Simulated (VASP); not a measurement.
Consider the following.

```
CELL_PARAMETERS angstrom
      0.00000     2.18399     2.18399
      2.18399     0.00000     2.18399
      2.18399     2.18399     0.00000
ATOMIC_POSITIONS crystal
  Al 0.00000 0.00000 0.00000
  N  0.75000 0.75000 0.75000
```

Computed with r2SCAN meta-GGA, VASP's PBE PAW potentials (set 64) (plane waves; VASP). Numerical set-up: 520 eV cut-off, 13×13×13 Γ-centred mesh, Gaussian smearing of 0.010 eV, potentials Al N.

Problem. The job: AlN (space group F-43m), 2 atoms, r2SCAN, optics run with many empty bands, 520 eV, 13×13×13 Γ-centred mesh. Roughly how much core time does it take on a busy server core?

Solution. About 8 core-minutes (one run on a shared machine, a rough figure). It had 84 irreducible k-points, 24 bands, up to 571 plane waves and 29 electronic steps.

The structure comes from a computed database's AlN entry (F-43m); how it stands against other phases isn't given here. The cell was not relaxed at this level.
